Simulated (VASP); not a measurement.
# HfTaN3 (P1) in VASP: relaxation of cell and atoms with PBE

Aim: the relaxation of cell and atoms of HfTaN3 with PBE.

Everything below comes from runs of VASP 6.6.1. Logs are shortened: lines on timing, memory, paths and dates and some standing lists are left out, and cuts for length are marked.

## 1. The crystal as given

The typed cell holds 10 atoms: a = 5.218 Å, b = 5.259 Å, c = 7.488 Å, α = 88.83°, β = 89.95°, γ = 145.77°.

The cell was built by a generator and needn't be a form met in nature.

## 2. Relaxation of cell and atoms, PBE

Contents of INCAR:

```
SYSTEM = HfTaN3
ALGO = Fast
EDIFF = 1E-5
EDIFFG = -0.03
ENCUT = 520
GGA = PE
IBRION = 2
ISIF = 3
ISMEAR = 0
ISYM = 0
KPAR = 4
LASPH = .True.
LCHARG = .False.
LREAL = Auto
LWAVE = .False.
NELM = 80
NSW = 110
PREC = Normal
SIGMA = 0.15
```

Contents of KPOINTS:

```
k-points
0
Gamma
  8 8 3
  0 0 0
```

Contents of POSCAR:

```
HfTaN3
1.0
    1.5065842600     -4.9953512000      0.0026184700
    1.5760227000      5.0167600000      0.0530279000
    0.1362276500      0.0380480800      7.4865943100
Hf Ta N
2 2 6
Direct
    0.2726525100      0.7519503400      0.7475490200
    0.7589255300      0.2567443300      0.2568005500
    0.0076404900      0.0039193200      0.4956103300
    0.0170559700      0.0197081100      0.0125332700
    0.9053309400      0.1040399000      0.7583394900
    0.1030048600      0.9231427300      0.2439859300
    0.6143059400      0.3398328100      0.5721853300
    0.6656327900      0.3910312500      0.9158130000
    0.3362050200      0.6197641800      0.0696918700
    0.3861914200      0.6474977800      0.4184517400
```

Potentials or basis: VASP PAW PBE potentials, release 64 (Hf_pv, Ta_pv, N).

Command:

```bash
$ cat potpaw_PBE.64/Hf_pv/POTCAR potpaw_PBE.64/Ta_pv/POTCAR potpaw_PBE.64/N/POTCAR > POTCAR
$ mpirun -np 4 vasp_std > vasp.out
```

OUTCAR:

```text
SYSTEM = HfTaN3
   EDIFF = 1E-5
   EDIFFG = -0.03
   ENCUT = 520
   GGA = PE
   IBRION = 2
   ISIF = 3
   ISMEAR = 0
   ISYM = 0
   LASPH = .True.
   LREAL = Auto
   NELM = 80
   NSW = 110
   PREC = Normal

 ion  position               nearest neighbor table
   1  0.273  0.752  0.748-   5 2.06   5 2.12   8 2.28   7 2.28   8 2.42   7 2.46   9 2.59  10 2.70
                             3 3.19   4 3.30   3 3.39   4 3.43   4 3.48   3 3.50
   2  0.759  0.257  0.257-   6 2.21  10 2.25   9 2.25   6 2.26  10 2.32   9 2.46   7 2.63   8 2.78
                             3 3.07   4 3.09   3 3.41   4 3.47   4 3.47   3 3.49
   3  0.008  0.004  0.496-   7 2.07  10 2.09   6 2.09  10 2.13   7 2.19   5 2.22   2 3.07   1 3.19
                             1 3.39   2 3.41   2 3.49   1 3.50
   4  0.017  0.020  0.013-   6 1.95   9 2.07   5 2.13   8 2.19   9 2.20   8 2.21   2 3.09   1 3.30
                             1 3.43   2 3.47   2 3.47   1 3.48
   5  0.905  0.104  0.758-   1 2.06   1 2.12   4 2.13   3 2.22
   6  0.103  0.923  0.244-   4 1.95   3 2.09   2 2.21   2 2.26
   7  0.614  0.340  0.572-   3 2.07   3 2.19   1 2.28   1 2.46   2 2.63
   8  0.666  0.391  0.916-   4 2.19   4 2.21   1 2.28   1 2.42   2 2.78
   9  0.336  0.620  0.070-   4 2.07   4 2.20   2 2.25   2 2.46   1 2.59
  10  0.386  0.647  0.418-   3 2.09   3 2.13   2 2.25   2 2.32   1 2.70

IMPORTANT INFORMATION: All symmetrisations will be switched off!
NOSYMM: (Re-)initialisation of all symmetry stuff for point group C_1.

----------------------------------------------------------------------------------------

                                     Primitive cell

  volume of cell :     115.4846

  direct lattice vectors                    reciprocal lattice vectors
     1.506584260 -4.995351200  0.002618470     0.325207340 -0.102107311 -0.005398616
     1.576022700  5.016760000  0.053027900     0.323837791  0.097665243 -0.006388971
     0.136227650  0.038048080  7.486594310    -0.002407501 -0.000656055  0.133619225

  length of vectors
     5.217598739  5.258758447  7.487930288     0.340903009  0.338304941  0.133642522

  position of ions in fractional coordinates (direct lattice)
     0.272652510  0.751950340  0.747549020
     0.758925530  0.256744330  0.256800550
     0.007640490  0.003919320  0.495610330
     0.017055970  0.019708110  0.012533270
     0.905330940  0.104039900  0.758339490
     0.103004860  0.923142730  0.243985930
     0.614305940  0.339832810  0.572185330
     0.665632790  0.391031250  0.915813000
     0.336205020  0.619764180  0.069691870
     0.386191420  0.647497780  0.418451740

  ion indices of the primitive-cell ions
   primitive index   ion index
                 1           1
                 2           2
                 3           3
                 4           4
                 5           5
                 6           6
                 7           7
                 8           8
                 9           9
                10          10

----------------------------------------------------------------------------------------

 KPOINTS: k-points

Automatic generation of k-mesh.
 Grid dimensions read from file:
 generate k-points for:    8    8    3

 Generating k-lattice:

  Cartesian coordinates                     Fractional coordinates (reciprocal lattice)
     0.040650917 -0.012763414 -0.000674827     0.125000000  0.000000000  0.000000000
     0.040479724  0.012208155 -0.000798621     0.000000000  0.125000000  0.000000000
    -0.000802500 -0.000218685  0.044539742    -0.000000000  0.000000000  0.333333333

  Length of vectors
     0.042612876  0.042288118  0.044547507

  Shift w.r.t. Gamma in fractional coordinates (k-lattice)
     0.000000000  0.000000000  0.000000000

 Subroutine IBZKPT returns following result:
 ===========================================

 Found     98 irreducible k-points:

 Following reciprocal coordinates:
            Coordinates               Weight
  0.000000  0.000000  0.000000      1.000000
  0.125000 -0.000000  0.000000      2.000000
  0.250000 -0.000000  0.000000      2.000000
  0.375000 -0.000000 -0.000000      2.000000
  0.500000 -0.000000  0.000000      1.000000
 -0.000000  0.125000 -0.000000      2.000000
[... 16 lines left out ...]
  0.125000  0.375000 -0.000000      2.000000
  0.250000  0.375000 -0.000000      2.000000
 [... further k-points ...]
   k-points           NKPTS =     98   k-points in BZ     NKDIM =     98   number of bands    NBANDS=     43
   number of dos      NEDOS =    301   number of ions     NIONS =     10
   total plane-waves  NPLWV =  37800
   dimension x,y,z NGX =    30 NGY =   30 NGZ =   42
   dimension x,y,z NGXF=    60 NGYF=   60 NGZF=   84
   ions per type =               2   2   6
   NGX,Y,Z   is equivalent  to a cutoff of   9.56,  9.48,  9.32 a.u.
   NGXF,Y,Z  is equivalent  to a cutoff of  19.12, 18.97, 18.65 a.u.
 SYSTEM =  HfTaN3
   PREC   = normal    normal or accurate (medium, high low for compatibility)
   ISTART =      0    job   : 0-new  1-cont  2-samecut
   ICHARG =      2    charge: 1-file 2-atom 10-const
   ISPIN  =      1    spin polarized calculation?
   LNONCOLLINEAR =      F non collinear calculations
   LSORBIT =      F    spin-orbit coupling
   LASPH  =      T    aspherical Exc in radial PAW
   ENCUT  =  520.0 eV  38.22 Ry    6.18 a.u.   9.70  9.78 13.92*2*pi/ulx,y,z
   NELM   =     80;   NELMIN=  2; NELMDL= -5     # of ELM steps
   EDIFF  = 0.1E-04   stopping-criterion for ELM
   LREAL  =      T    real-space projection
   EDIFFG = -.3E-01   stopping-criterion for IOM
   NSW    =    110    number of steps for IOM
   IBRION =      2    ionic relax: 0-MD 1-quasi-New 2-CG
   NFREE  =      1    steps in history (QN), initial steepest desc. (CG)
   ISIF   =      3    stress and relaxation
   ISYM   =      0    0-nonsym 1-usesym 2-fastsym
   POTIM  = 0.5000    time-step for ionic-motion
   TEBEG  =    0.0;   TEEND  =   0.0 temperature during run
   PSTRESS=    0.0 pullay stress
   NELECT =      72.0000    total number of electrons
   NUPDOWN=      -1.0000    fix difference up-down
   EMIN   =  10.00;   EMAX   =-10.00  energy-range for DOS
   EFERMI =   0.00;   METHOD = LEGACY
   ISMEAR =     0;   SIGMA  =   0.15  broadening in eV -4-tet -1-fermi 0-gaus
   EFERMI_NEDOS =   21; number of points for ismear=-14 and -15
   IALGO  =     68    algorithm
   IMIX   =      4    mixing-type and parameters
     AMIX     =   0.40;   BMIX     =  1.00
     AMIX_MAG =   1.60;   BMIX_MAG =  1.00
  volume/ion in A,a.u.               =      11.55        77.93
  Fermi-wavevector in a.u.,A,eV,Ry     =   1.398549  2.642874 26.612169  1.955939
  Thomas-Fermi vector in A             =   2.521696
   LORBIT       =      0    0 simple, 1 ext, 2 COOP (PROOUT), +10 PAW based schemes
   GGA     = PE    functional components
   LHFCALC =     F    Hartree Fock is set to
   AEXX    =    0.0000 exact exchange contribution
   IVDW    =     0    specifies the selected vdW correction
   LEPSILON=     F    determine dielectric tensor
   LRPA    =     F    only Hartree local field effects (RPA)
 conjugate gradient relaxation of ions
 non-spin polarized calculation
 RMM-DIIS sequential band-by-band and
 Gauss-broadening in eV      SIGMA  =   0.15
  energy-cutoff  :      520.00
  volume of cell :      115.48
 maximum number of plane-waves:      3128
   NGX = 19   NGY = 19   NGZ = 27

--------------------------------------- Ionic step        1  -------------------------------------------

 number of electron      72.0000001 magnetization

 Free energy of the ion-electron system (eV)
  ---------------------------------------------------
  ext. energy  EPLUGINS =         0.00000000
  ---------------------------------------------------
  free energy    TOTEN  =      -105.81028422 eV

  energy without entropy =     -105.80122539  energy(sigma->0) =     -105.80575480

------------------------ aborting loop because EDIFF is reached ----------------------------------------

  FORCE on cell =-STRESS in cart. coord.  units (eV):
  Direction    XX          YY          ZZ          XY          YZ          ZX
  --------------------------------------------------------------------------------------
  -------------------------------------------------------------------------------------
  Total       -7.9215395     -5.0340177     -2.4461290     -1.9320631     -4.0654740     -1.0236260
  in kB     -109.8996271    -69.8395397    -33.9364164    -26.8045138    -56.4024293    -14.2012948
  external PRESSURE =     -71.2251944 kB  Pullay stress =       0.0000000 kB
[... 113 lines left out ...]
  FREE ENERGIE OF THE ION-ELECTRON SYSTEM (eV)
  ---------------------------------------------------
  free  energy   TOTEN  =      -106.4393805846 eV

  energy  without entropy=     -106.4354401655  energy(sigma->0) =     -106.43741038

[... ionic steps 4 to 41 ...]

--------------------------------------- Ionic step       42  -------------------------------------------

 number of electron      72.0000039 magnetization

------------------------ aborting loop because EDIFF is reached ----------------------------------------

  FORCE on cell =-STRESS in cart. coord.  units (eV):
  Direction    XX          YY          ZZ          XY          YZ          ZX
  --------------------------------------------------------------------------------------
  -------------------------------------------------------------------------------------
  Total        0.0625403     -0.0865570      0.0501500      0.0573266     -0.0654009     -0.0305436
  in kB        0.8942201     -1.2376184      0.7170597      0.8196732     -0.9351213     -0.4367219
  external PRESSURE =       0.1245538 kB  Pullay stress =       0.0000000 kB
[... 73 lines left out ...]
  energy  without entropy=     -106.6628063650  energy(sigma->0) =     -106.66420482

--------------------------------------- Ionic step       44  -------------------------------------------

 number of electron      72.0000039 magnetization

 Free energy of the ion-electron system (eV)
  ---------------------------------------------------
  ext. energy  EPLUGINS =         0.00000000
  ---------------------------------------------------
  free energy    TOTEN  =      -106.66584386 eV

  energy without entropy =     -106.66304491  energy(sigma->0) =     -106.66444439

 E-fermi :   5.9163     XC(G=0): -12.3772

 val. band max:        5.8689686009   @ k =  -0.3750   0.3750  -0.0000
 cond. band min:       5.9457924448   @ k =  -0.1250   0.1250  -0.0000
 fundamental gap:      0.0768238439
 Fermi energy:         5.9162828741

 k-point     1 :       0.0000    0.0000    0.0000
  band No.  band energies     occupation
      1     -28.9688      2.00000
      2     -28.9487      2.00000
      3     -28.9074      2.00000
      4     -28.8098      2.00000
      5     -28.6613      2.00000
      6     -28.6534      2.00000
[... 1093 lines left out ...]
     42       9.9583      0.00000
     43      10.3258      0.00000

 [... further k-points ...]

------------------------ aborting loop because EDIFF is reached ----------------------------------------

  FORCE on cell =-STRESS in cart. coord.  units (eV):
  Direction    XX          YY          ZZ          XY          YZ          ZX
  --------------------------------------------------------------------------------------
  -------------------------------------------------------------------------------------
  Total        0.0187899     -0.0224982     -0.0714791     -0.0282370     -0.0085463     -0.0109780
  in kB        0.2685711     -0.3215754     -1.0216768     -0.4036015     -0.1221557     -0.1569119
  external PRESSURE =      -0.3582270 kB  Pullay stress =       0.0000000 kB
[... 25 lines left out ...]
  FREE ENERGIE OF THE ION-ELECTRON SYSTEM (eV)
  ---------------------------------------------------
  free  energy   TOTEN  =      -106.6658438635 eV

  energy  without entropy=     -106.6630449112  energy(sigma->0) =     -106.66444439

 reached required accuracy - stopping structural energy minimisation
```

It took 38 min on 4 MPI ranks of Intel Xeon Platinum 8488C (Sapphire Rapids), shared host; peak memory 0.43 GiB.

Results:

* Free energy: -106.6658 eV
* Relaxed volume: 11.21 Å³/atom
* Relaxed cell: a = 5.185 Å, b = 5.186 Å, c = 7.396 Å, α = 90.03°, β = 89.96°, γ = 145.69°
* Space group after relaxing (to 0.05 Å): C222_1 (No. 20)
* Energy gained by relaxing: 85.6 meV/atom
* Ionic steps: 44
* Pressure after relaxing: 0.0 GPa
* Largest force after relaxing: 0.027 eV/Å
* Band gap on the k mesh: none (metal or under the smearing width)

Forces in eV/Å, atoms in the order of the input:
```
Hf   0.010 -0.003 -0.006
Hf   0.009 -0.012 -0.009
Ta   0.002  0.005  0.001
Ta  -0.017  0.013  0.014
N    0.007  0.009  0.006
N    0.001 -0.004 -0.007
N   -0.001  0.003  0.027
N   -0.014 -0.012 -0.011
N   -0.005 -0.009 -0.004
N    0.008  0.009 -0.010
```

Stress tensor (GPa, compression positive):
```
 0.03 -0.04 -0.02
-0.04 -0.03 -0.01
-0.02 -0.01 -0.10
```

The path:
| step | energy change (eV) | largest force (eV/Å) | pressure (GPa) | volume (Å³) |
| --- | --- | --- | --- | --- |
| 1 | 0.0000 | 3.2605 | -7.12 | 115.48 |
| 3 | -0.6291 | 0.8233 | 3.09 | 110.88 |
| 5 | -0.7369 | 0.6489 | -2.51 | 112.71 |
| 7 | -0.7916 | 0.4280 | 0.97 | 111.25 |
| 9 | -0.8061 | 0.2236 | -0.63 | 111.72 |
| 11 | -0.8109 | 0.1353 | 0.52 | 111.27 |
| 13 | -0.8134 | 0.1452 | -0.31 | 111.56 |
| 15 | -0.8158 | 0.1170 | 0.28 | 111.39 |
| 17 | -0.8190 | 0.1203 | -0.12 | 111.62 |
| 19 | -0.8195 | 0.1279 | -0.38 | 111.72 |
| 21 | -0.8210 | 0.1430 | 0.13 | 111.60 |
| 23 | -0.8232 | 0.1467 | -0.12 | 111.68 |
| 25 | -0.8245 | 0.2080 | -0.34 | 111.76 |
| 27 | -0.8285 | 0.2302 | 0.24 | 111.61 |
| 29 | -0.8292 | 0.2379 | 0.55 | 111.53 |
| 31 | -0.8375 | 0.2150 | 0.23 | 111.82 |
| 33 | -0.8401 | 0.2207 | 0.13 | 112.01 |
| 35 | -0.8403 | 0.2140 | 0.07 | 112.07 |
| 37 | -0.8468 | 0.1964 | -0.38 | 112.36 |
| 39 | -0.8525 | 0.1525 | 0.58 | 111.83 |
| 41 | -0.8543 | 0.0798 | -0.18 | 112.09 |
| 43 | -0.8553 | 0.0382 | 0.07 | 112.05 |
| 44 | -0.8556 | 0.0272 | -0.04 | 112.09 |

Final structure:
```
Hf Ta N
1.0
     1.52874   -4.95444    0.00153
     1.53008    4.95464   -0.00126
     0.00003   -0.00254    7.39638
Hf Ta N
2 2 6
Direct
  0.26430 0.74682 0.74898
  0.74731 0.26297 0.24955
  0.93943 0.93834 0.49900
  0.07647 0.07564 0.99902
  0.91447 0.09717 0.74919
  0.09796 0.91342 0.24902
  0.64266 0.36276 0.56993
  0.65004 0.37077 0.92744
  0.37069 0.64876 0.07082
  0.36363 0.64097 0.42802
```

Levels at points of the mesh, in eV from the Fermi level:
```
           k point  band 32  band 33  band 34  band 35  band 36  band 37  band 38  band 39  band 40  band 41
(0.00, 0.00, 0.00)    -1.62    -0.90    -0.65    -0.41     0.09     0.77     2.08     2.52     2.97     3.33
(0.50, 0.00, 0.00)    -2.03    -1.95    -1.48    -1.35    -1.12     1.79     1.94     3.06     3.56     4.14
(0.00, 0.50, 0.00)    -2.03    -1.95    -1.48    -1.35    -1.12     1.78     1.94     3.06     3.55     4.14
(0.50, 0.50, 0.00)    -1.86    -1.72    -1.58    -1.31    -0.43    -0.12     1.32     1.60     2.42     3.42
```

Spin-orbit coupling is left out, which matters for the levels of Hf, Ta.
